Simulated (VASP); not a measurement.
VASP runs on PtF₂ (a trial cell in the fluorite structure, space group Fm-3m) share one base input (PBE GGA, plane waves, VASP's PBE PAW potentials (set 64)) and change the settings named in each case.

### INCAR
```
SYSTEM = PtF2
PREC = Accurate
ENCUT = 520
EDIFF = 1E-6
NELM = 100
ALGO = Normal
LREAL = .FALSE.
LASPH = .TRUE.
ISMEAR = 0
SIGMA = 0.05
GGA = PE
LMAXMIX = 6
LWAVE = .FALSE.
LCHARG = .FALSE.
ISIF = 2
```

### POSCAR
```
PtF2
1.0
  0.0000000000   2.2625510000   2.2625510000
  2.2625510000   0.0000000000   2.2625510000
  2.2625510000   2.2625510000   0.0000000000
Pt F
1 2
direct
  0.0000000000   0.0000000000   0.0000000000
  0.2500000000   0.2500000000   0.2500000000
  0.7500000000   0.7500000000   0.7500000000
```

KPOINTS:
```
Automatic mesh
0
gamma
8 8 8
0 0 0
```

POTCAR, in this order: Pt F (PBE.64 set). Program: vasp_std.

| change | E(σ→0) (eV/atom) | pressure (GPa) | −TS (eV) |
|---|---|---|---|
| base run | -1.0000 | 247.52 | -0.0004 |
| ISMEAR = 1, SIGMA = 0.2 | -0.9989 | 247.53 | 0.0042 |
| ISMEAR = -1, SIGMA = 0.02 | -1.0000 | 247.52 | -0.0007 |
| ISMEAR = 1, SIGMA = 0.1 | -1.0000 | 247.48 | 0.0042 |
| ISMEAR = -1, SIGMA = 0.5 | -1.0345 | 252.88 | -1.3340 |
| ISMEAR = -1, SIGMA = 0.3 | -1.0047 | 250.37 | -0.5810 |
| SIGMA = 0.01 | -1.0000 | 247.51 | -0.0001 |
| ISMEAR = -5, SIGMA removed | -0.9962 | 247.81 | 0.0000 |
| ISMEAR = -4, SIGMA removed | … | … | 0.0000 |

Task: Complete the blanks.

Result: 
- ISMEAR = -4, SIGMA removed, E(σ→0) (eV/atom): -0.9670
- ISMEAR = -4, SIGMA removed, pressure (GPa): 248.64

Unless said otherwise, spin-orbit coupling is left out, though it shifts the bands of the heavy elements here.

Left out are runs that ran out of time, are held back, or changed the cell or the kind of run, fixed moments of cells without a moment, rows past the twelfth, gaps on odd meshes, pressures of charged cells and columns that move by less than the noise.

The structure was generated: PtF2 was put into the fluorite type (Fm-3m), which need not be its known phase. The cell was not relaxed at this level.
